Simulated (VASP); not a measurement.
VASP runs on Nb (bcc) share one base input (PBE GGA, plane waves, VASP's PBE PAW potentials (set 64)) and change the settings named in each case.

### KPOINTS
```
Automatic mesh
0
Gamma
14 14 14
0 0 0
```

File POSCAR:
```
Nb
1
   -1.6502080000     1.6386780000     1.6279800000
    1.6502080000    -1.6386780000     1.6279800000
    1.6502080000     1.6386780000    -1.6279800000
Nb
1
Direct
  0.0000000000   0.0000000000   0.0000000000
```

**INCAR**
```
# general
SYSTEM =Nb
PREC   =Accurate
ENCUT  =400
LREAL  =F
LASPH  =T

# electronic loop
EDIFF  =1E-6
NELM   =100
ALGO   =Normal
LMAXMIX=4

# smearing
ISMEAR =1
SIGMA  =0.1

# functional
GGA    =PE

# ions
ISIF   =2

# output
LWAVE  =F
LCHARG =F
```

POTCAR, in this order: Nb_sv (PBE.64 set). Program: vasp_std.

| change | E(σ→0) (eV/atom) | pressure (GPa) | −TS (eV) | irreducible k-points |
|---|---|---|---|---|
| base run | -10.1997 | 4.37 | 0.0001 | 428 |
| KPOINTS 2×2×2 Monkhorst-Pack mesh | -7.8050 | 40.01 | -0.0110 | 4 |
| KPOINTS 4×4×4 Monkhorst-Pack mesh | -10.3264 | 1.83 | -0.0016 | 17 |
| KPOINTS 11×11×11 Monkhorst-Pack mesh | -10.1935 | 5.23 | -0.0004 | 216 |
| KPOINTS 12×12×12 Monkhorst-Pack mesh | -10.1931 | 4.34 | 0.0004 | 279 |
  The base run's pressure lies -0.67 GPa from that at 700 eV (Pulay error).

Left out are runs that ran out of time, are held back, or changed the cell or the kind of run, fixed moments of cells without a moment, rows past the twelfth, gaps on odd meshes, pressures of charged cells and columns that move by less than the noise.

The compound is Nb in the bcc structure. The cell was not relaxed at this level, it is distorted from the ideal structure.
